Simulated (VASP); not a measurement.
The cell holds one Ta (bcc) (111) slab, with vacuum along c, ions free to move until forces fall under 0.03 eV/Å, no reconstruction beyond this cell, dipole correction on.

Data:

```xyz
10
Lattice="4.6947 0.0000 0.0000 -2.3473 4.0657 0.0000 0.0000 0.0000 24.6722" Properties=species:S:1:pos:R:3 pbc="T T T"
Ta     0.0000     0.0000     8.3365
Ta     2.3473     1.3552     9.1045
Ta     0.0000     2.7105     9.8687
Ta     0.0000     0.0000    10.9420
Ta     2.3473     1.3552    11.9051
Ta     0.0000     2.7105    12.7671
Ta    -2.3473     4.0657    13.7302
Ta     2.3473     1.3552    14.8035
Ta     0.0000     2.7105    15.5677
Ta    -2.3473     4.0657    16.3357
```

Calculation: PBE GGA, VASP's PBE PAW potentials (set 64) (plane waves; VASP). Run with 400 eV cut-off, 7×7×1 Γ-centred mesh, first-order Methfessel-Paxton smearing of 0.10 eV, potentials Ta_pv.

Slab and bulk use different k-meshes, so the surface energy is good to a few per cent at best. Unless said otherwise, spin-orbit coupling is left out, though it shifts the bands of the heavy elements here.

Problem. Predict its surface energy, work function, band gap (on the k-mesh).

Solution. 
| Item | Value |
|---|---|
| surface energy | 2.73 J/m² |
| work function | 3.87 eV |
| band gap (on the k-mesh) | none (metal, semimetal or under 0.01 eV) |

The cell is a thin slab with vacuum, built from Ta (bcc): (111) face.
